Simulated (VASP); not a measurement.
Method: PBE GGA, VASP's PBE PAW potentials (set 64) (plane waves; VASP).

VASP ran on this input.

**INCAR**
```
ALGO=Fast
EDIFF=1E-5
EDIFFG=-0.03
ENCUT=400
GGA=PE
IBRION=2
ISIF=2
ISMEAR=0
LASPH=.True.
LCHARG=.False.
LMAXMIX=4
LREAL=.False.
LWAVE=.False.
NELM=100
NELMIN=4
NSW=20
PREC=Normal
SIGMA=0.05
SYSTEM=SnS2
```

### POSCAR
```
SnS2
1
    3.6977249914     0.0000000000     0.0000000000
   -1.8488624957     3.2023232898     0.0000000000
    0.0000000000     0.0000000000    13.5788877447
Sn S
2 4
Direct
  0.3333330000   0.6666670000   0.6250100000
  0.6666670000   0.3333330000   0.1250100000
  0.6666670000   0.3333330000   0.7434000000
  0.3333330000   0.6666670000   0.2434000000
  0.0000000000   0.0000000000   0.0065900000
  0.0000000000   0.0000000000   0.5065900000
```

**KPOINTS**
```
Automatic mesh
0
Gamma
8 8 2
0 0 0
```

POTCAR, in this order: Sn S (PBE.64 set). Program: vasp_std.

Output

File OSZICAR:
```
       N       E                     dE             d eps       ncg     rms          rms(c)
DAV:   1     0.150354132225E+03    0.15035E+03   -0.10820E+04   800   0.106E+03
DAV:   2    -0.137086266279E+02   -0.16406E+03   -0.15841E+03  1140   0.192E+02
DAV:   3    -0.268551068503E+02   -0.13146E+02   -0.12904E+02   964   0.607E+01
DAV:   4    -0.272106869425E+02   -0.35558E+00   -0.35453E+00  1064   0.112E+01
DAV:   5    -0.272204279042E+02   -0.97410E-02   -0.97388E-02  1016   0.178E+00    0.102E+01
RMM:   6    -0.262320971336E+02    0.98833E+00   -0.20423E+00   800   0.548E+00    0.674E+00
RMM:   7    -0.262313546601E+02    0.74247E-03   -0.17081E+00   805   0.481E+00    0.230E+00
RMM:   8    -0.261756206884E+02    0.55734E-01   -0.34751E-01   801   0.273E+00    0.277E-01
RMM:   9    -0.261736298543E+02    0.19908E-02   -0.24977E-02   810   0.106E+00    0.141E-01
RMM:  10    -0.261742188194E+02   -0.58897E-03   -0.77639E-03   907   0.451E-01    0.838E-02
RMM:  11    -0.261743067118E+02   -0.87892E-04   -0.18572E-03   811   0.246E-01    0.814E-02
RMM:  12    -0.261742368261E+02    0.69886E-04   -0.47025E-04   829   0.128E-01    0.296E-02
RMM:  13    -0.261742596401E+02   -0.22814E-04   -0.18926E-04   861   0.683E-02    0.186E-02
RMM:  14    -0.261742535616E+02    0.60785E-05   -0.58035E-05   658   0.381E-02
   1 F= -.26174254E+02 E0= -.26174254E+02  d E =-.261743E+02
       N       E                     dE             d eps       ncg     rms          rms(c)
DAV:   1    -0.263368820789E+02   -0.16262E+00   -0.15528E+01   800   0.199E+01    0.338E+00
RMM:   2    -0.263947212731E+02   -0.57839E-01   -0.70516E-01   800   0.540E+00    0.396E-01
RMM:   3    -0.264083789727E+02   -0.13658E-01   -0.14214E-01   847   0.246E+00    0.662E-01
RMM:   4    -0.264095335799E+02   -0.11546E-02   -0.24294E-02   903   0.104E+00    0.659E-01
RMM:   5    -0.264083054806E+02    0.12281E-02   -0.13812E-02   800   0.566E-01    0.809E-02
RMM:   6    -0.264089021477E+02   -0.59667E-03   -0.34826E-03   841   0.338E-01    0.200E-01
RMM:   7    -0.264081220770E+02    0.78007E-03   -0.17406E-03   800   0.194E-01    0.783E-02
RMM:   8    -0.264081416730E+02   -0.19596E-04   -0.68099E-04   878   0.124E-01    0.322E-02
RMM:   9    -0.264081466045E+02   -0.49315E-05   -0.73058E-05   707   0.570E-02
   2 F= -.26408147E+02 E0= -.26408147E+02  d E =-.233893E+00
       N       E                     dE             d eps       ncg     rms          rms(c)
DAV:   1    -0.264227165229E+02   -0.14575E-01   -0.18122E+01   820   0.216E+01    0.370E+00
RMM:   2    -0.264917963775E+02   -0.69080E-01   -0.84603E-01   800   0.587E+00    0.430E-01
RMM:   3    -0.265089118845E+02   -0.17116E-01   -0.17731E-01   848   0.269E+00    0.754E-01
RMM:   4    -0.265106871563E+02   -0.17753E-02   -0.31213E-02   921   0.113E+00    0.787E-01
RMM:   5    -0.265085249226E+02    0.21622E-02   -0.55738E-03   805   0.441E-01    0.454E-01
RMM:   6    -0.265104305633E+02   -0.19056E-02   -0.24841E-02   870   0.612E-01    0.308E-01
RMM:   7    -0.265090934239E+02    0.13371E-02   -0.19822E-03   803   0.285E-01    0.219E-01
RMM:   8    -0.265082562542E+02    0.83717E-03   -0.35930E-03   808   0.234E-01    0.148E-01
RMM:   9    -0.265083063067E+02   -0.50053E-04   -0.68534E-04   909   0.141E-01    0.691E-02
RMM:  10    -0.265083125660E+02   -0.62593E-05   -0.14201E-04   784   0.576E-02    0.205E-02
RMM:  11    -0.265083127168E+02   -0.15084E-06   -0.23750E-05   522   0.307E-02
   3 F= -.26508313E+02 E0= -.26508313E+02  d E =-.334059E+00
       N       E                     dE             d eps       ncg     rms          rms(c)
DAV:   1    -0.265082590408E+02    0.53525E-04   -0.16847E-01   936   0.208E+00    0.238E-01
RMM:   2    -0.265089125768E+02   -0.65354E-03   -0.78765E-03   800   0.560E-01    0.415E-02
RMM:   3    -0.265090787238E+02   -0.16615E-03   -0.16748E-03   854   0.259E-01    0.583E-02
RMM:   4    -0.265090831387E+02   -0.44150E-05   -0.22651E-04   834   0.105E-01    0.448E-02
RMM:   5    -0.265090879570E+02   -0.48182E-05   -0.26864E-04   797   0.749E-02    0.198E-02
RMM:   6    -0.265090796107E+02    0.83462E-05   -0.24097E-05   534   0.368E-02
   4 F= -.26509080E+02 E0= -.26509080E+02  d E =-.334826E+00
```

### OUTCAR
```
------------------------ aborting loop because EDIFF is reached ----------------------------------------
  FORCE on cell =-STRESS in cart. coord.  units (eV):
  Direction    XX          YY          ZZ          XY          YZ          ZX
  --------------------------------------------------------------------------------------
  Total        0.0371915      0.0371915      0.0597999      0.0000000      0.0000000     -0.0000000
  in kB        0.3705876      0.3705875      0.5958642      0.0000000      0.0000000     -0.0000000
  external PRESSURE =       0.4456797 kB  Pullay stress =       0.0000000 kB
  volume of cell :      160.79
      direct lattice vectors                 reciprocal lattice vectors
     3.697724991  0.000000000  0.000000000     0.270436553  0.156136640  0.000000000
    -1.848862496  3.202323290  0.000000000     0.000000000  0.312273281  0.000000000
     0.000000000  0.000000000 13.578887745     0.000000000  0.000000000  0.073643734
  FREE ENERGIE OF THE ION-ELECTRON SYSTEM (eV)
  ---------------------------------------------------
  free  energy   TOTEN  =       -26.5090796107 eV

  energy  without entropy=      -26.5090796107  energy(sigma->0) =      -26.50907961

 reached required accuracy - stopping structural energy minimisation
```
(Selected blocks of OUTCAR.)

**CONTCAR**
```
SnS2
   1.00000000000000
     3.6977249913999999    0.0000000000000000    0.0000000000000000
    -1.8488624956999999    3.2023232897999998    0.0000000000000000
     0.0000000000000000    0.0000000000000000   13.5788877446999994
  Sn              S
     2     4
Direct
     0.3333330000000032    0.6666669999999968    0.6249925417528063
     0.6666669999999968    0.3333330000000032    0.1249925417528063
     0.6666669999999968    0.3333330000000032    0.7338154011424362
     0.3333330000000032    0.6666669999999968    0.2338154011424362
     1.0000000000000000    1.0000000000000000    0.0161920571047647
     1.0000000000000000    0.0000000000000000    0.5161920571047646
```

Without a dispersion term in the relaxation, distances and binding between the weakly bound layers, chains or molecules are unreliable, and so is what depends on them.

The structure comes from a computed database's SnS2 entry (P6_3mc); how it stands against other phases isn't given here. This run relaxes the ions in a fixed cell. Symmetry was kept, so distortions that lower it aren't found.
